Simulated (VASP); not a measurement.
```yaml
crystal:
  lattice:
    - [3.17202, 0.00000, 0.00000]
    - [-1.58601, 2.74705, 0.00000]
    - [0.00000, 0.00000, 5.14120]
  atoms:
    - { symbol: Mg, position: [0.33881, 0.66094, 0.25991] }
    - { symbol: Mg, position: [0.66119, 0.33905, 0.74009] }
```

The numbers are results of PBE GGA, VASP's PBE PAW potentials (set 64) (plane waves; VASP), not measurements. Settings: 300 eV cut-off, 10×10×5 Γ-centred mesh, Gaussian smearing of 0.27 eV, potentials Mg.

Task: Predict the energy per atom (σ→0), pressure, largest force.

Result: 
The energy per atom (σ→0) is -1.492 eV/atom, the pressure is 10.5 kbar and the largest force is 0.310 eV/Å.

The absolute energy has meaning only against runs of the same code, potentials and settings.

The structure comes from a computed database's Mg entry; how it stands against other phases isn't given here. The cell was not relaxed at this level, atoms are displaced from their ideal sites.
